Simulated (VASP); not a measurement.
Data:

```xyz
70
Lattice="5.0056 -8.6699 0.0000 5.0056 8.6699 0.0000 0.0000 0.0000 10.9867" Properties=species:S:1:pos:R:3 pbc="T T T"
Si     6.1907    -6.6141     1.8653
Si     2.5613     0.0811    10.9060
Si     6.1071     6.6325     3.7445
Si     1.2266     2.0958     7.3165
Si     2.6462     0.0031     5.5133
Si     1.1894    -2.0555     9.1469
Si     8.5772    -2.2682     1.8757
Si     5.1505     4.3825     0.0538
Si     3.7164     2.2572     3.6647
Si     8.6771    -2.3104     7.2987
Si     5.1285     4.3031     5.5128
Si     3.7404     2.3274     9.1414
Si     3.2235    -2.4868     1.4022
Si     5.1839    -4.3709    10.9536
Si     3.7114    -6.3926     3.7119
Si     3.7137    -2.2928     7.3341
Si     5.2129    -4.2640     5.4612
Si     3.7147    -6.4121     9.1456
Si     6.2228     2.0807     1.8639
Si     7.6615     0.0065     0.0202
Si     6.2329     2.0252     7.3163
Si     7.6129    -0.0548     5.4426
Si     6.2023    -2.0416     9.1594
O      1.6676     0.6771     1.1252
O      3.6075     1.1004     4.8041
O      2.2263    -2.5529     2.6011
O      3.4731    -1.1570     0.5876
O      1.6825    -0.6627     4.3640
O      2.2581     2.4980     2.9910
O      1.7205     0.6903     6.6581
O      3.5788     1.1689    10.2942
O      2.2717    -2.5792     8.0561
O      3.5568    -1.1331     6.2125
O      1.6476    -0.6102     9.7625
O      2.2900     2.5987     8.4632
O      4.1654     5.0403     1.1487
O      6.0760     5.4665     4.8637
O      4.7554     1.7941     2.5008
O      6.1259     3.3001     0.7704
O      4.2253     3.6446     4.3350
O      4.7012     6.8440     3.0009
O      4.1679     4.9521     6.6519
O      6.1682     5.5530    10.4292
O      4.7832     1.7864     8.0251
O      6.0994     3.1852     6.1791
O      4.2902     3.6957     9.8384
O      4.7351     6.7807     8.4778
O      4.1446    -3.7197     1.1114
O      6.1313    -3.1250     4.7736
O      4.7425    -6.8792     2.5316
O      6.1081    -5.4534     0.7181
O      4.2331    -5.0073     4.3671
O      4.2338    -3.6570     6.6448
O      6.0892    -3.2150    10.2975
O      4.8022    -6.8615     8.0337
O      6.1085    -5.4510     6.1680
O      4.1936    -5.0189     9.8519
O      4.7367    -1.7833     8.5033
O      6.7039     0.7420     1.1013
O      8.6120     1.1128     4.8384
O      7.0691    -2.5002     2.3889
O      8.6300    -1.0863     0.7229
O      6.6436    -0.6018     4.2635
O      7.2684     2.5556     3.0125
O      6.7353     0.6318     6.6662
O      8.6264     1.1015    10.2815
O      7.2399    -2.5420     8.0178
O      8.6020    -1.1534     6.1670
O      6.7015    -0.6764     9.8757
O      7.2764     2.5388     8.4620
```

These are PBE GGA, VASP's PBE PAW potentials (set 64) (plane waves; VASP) values and carry that method's errors. Numerical set-up: PREC = Normal, LREAL = Auto, ISYM = 0, EDIFF = 1E-5, 400 eV cut-off, 1×1×1 Γ-centred mesh, Gaussian smearing of 0.050 eV, potentials Si O.

At this cut-off the stress carries a Pulay error, which pulls relaxed volumes low. The supercell is sampled at Γ alone, which is coarse: total energies, pressure and levels can be off, energies of defects by several tenths of an eV.

The ions are relaxed with the cell held fixed. What does this cell relax into?

```xyz
70
Lattice="5.0056 -8.6699 0.0000 5.0056 8.6699 0.0000 0.0000 0.0000 10.9867" Properties=species:S:1:pos:R:3 pbc="T T T"
Si     6.1113    -6.5309     1.8692
Si     2.5121     0.1838    10.8661
Si     5.9807     6.5583     3.6694
Si     1.3405     2.0962     7.2859
Si     2.6160    -0.0919     5.4243
Si     1.2935    -1.9752     9.1708
Si     8.4299    -2.2588     1.9442
Si     5.1728     4.4252     0.1514
Si     3.6883     2.1912     3.6378
Si     3.7262     6.2866     7.3890
Si     5.1377     4.2363     5.5072
Si     3.8404     2.3685     9.1544
Si     2.6438    -2.5835     0.9671
Si     5.0408    -4.2608    10.9809
Si     3.7230    -6.4156     3.7899
Si     3.7826    -2.3063     7.3287
Si     5.2695    -4.2666     5.4555
Si     3.8396    -6.4416     9.1107
Si     6.2433     2.1158     1.9115
Si     7.6879     0.0581     0.0163
Si     6.3141     1.9931     7.3145
Si     7.7185    -0.0930     5.5198
Si     6.2283    -2.0067     9.1819
O      1.5435     0.8373     0.9855
O      3.6123     0.9272     4.6528
O      1.8668    -2.5685     2.3562
O      3.2324    -1.1457     0.5224
O      1.5997    -0.7636     4.3289
O      2.2378     2.4769     2.9737
O      1.8140     0.7008     6.5958
O      3.6048     1.2513    10.3325
O      2.3936    -2.6109     8.1821
O      3.4847    -1.2451     6.1515
O      1.6219    -0.4608     9.6405
O      2.4189     2.6298     8.4152
O      4.1275     5.1317     1.1168
O      6.0550     5.3617     4.7678
O      4.7411     1.8391     2.4477
O      6.1890     3.4292     0.9036
O      4.1657     3.5237     4.4247
O      4.4662     6.7957     3.1575
O      4.2212     4.9190     6.6704
O      6.3645     5.7070    10.6665
O      4.8962     1.7839     8.0865
O      6.1430     3.1521     6.1828
O      4.4673     3.7418     9.8452
O      4.8043     6.5947     8.6139
O      3.7987    -3.6801     0.9035
O      6.1761    -3.1228     4.7419
O      4.7112    -6.9104     2.5852
O      5.9482    -5.2643     0.8685
O      4.2557    -5.0097     4.3954
O      4.3240    -3.6825     6.6849
O      5.9723    -3.0855    10.3760
O      4.9418    -6.9224     8.0264
O      6.1936    -5.4397     6.1509
O      4.3178    -5.0301     9.7501
O      4.8332    -1.6858     8.4080
O      6.7031     0.8574     1.0239
O      8.6873     1.1273     4.9621
O      6.9231    -2.6553     2.3452
O      8.5492    -1.0401     0.8349
O      6.8635    -0.6654     4.2762
O      7.2497     2.4806     3.1275
O      6.7431     0.5755     6.6734
O      8.7157     1.1011    10.2814
O      7.3039    -2.6262     8.1228
O      8.6932    -1.1479     6.3417
O      6.7781    -0.6300     9.8369
O      7.4098     2.4997     8.4062
```

How much energy does the relaxation gain?

The energy (σ→0) changes by -7.0 meV/atom, in 109 ionic steps, ending at -543.6398 eV. Most of the gain comes after the first 25 steps, which are listed here:

```
step  E(σ→0) (eV)  max force (eV/Å)  pressure (GPa)  volume (Å³)
----  -----------  ----------------  --------------  -----------
1       -543.1481             0.080           -4.43       953.59
2       -543.1493             0.112           -4.43       953.59
3       -543.1497             0.073           -4.43       953.59
4       -543.1508             0.074           -4.43       953.59
5       -543.1509             0.058           -4.43       953.59
6       -543.1522             0.048           -4.43       953.59
7       -543.1531             0.143           -4.43       953.59
8       -543.1537             0.086           -4.43       953.59
9       -543.1547             0.074           -4.43       953.59
10      -543.1548             0.074           -4.43       953.59
11      -543.1556             0.062           -4.43       953.59
12      -543.1566             0.080           -4.44       953.59
13      -543.1574             0.076           -4.44       953.59
14      -543.1590             0.061           -4.44       953.59
15      -543.1581             0.175           -4.45       953.59
16      -543.1593             0.090           -4.44       953.59
17      -543.1601             0.073           -4.45       953.59
18      -543.1615             0.072           -4.46       953.59
19      -543.1617             0.104           -4.46       953.59
20      -543.1632             0.070           -4.46       953.59
21      -543.1648             0.163           -4.47       953.59
22      -543.1658             0.139           -4.47       953.59
23      -543.1681             0.094           -4.48       953.59
24      -543.1688             0.226           -4.49       953.59
25      -543.1690             0.146           -4.48       953.59
```

The cell is a supercell with a defect, built from SiO2 (quartz): vac_Si-vac_O. The run is not spin-polarised, so no state with unpaired spins was tried.
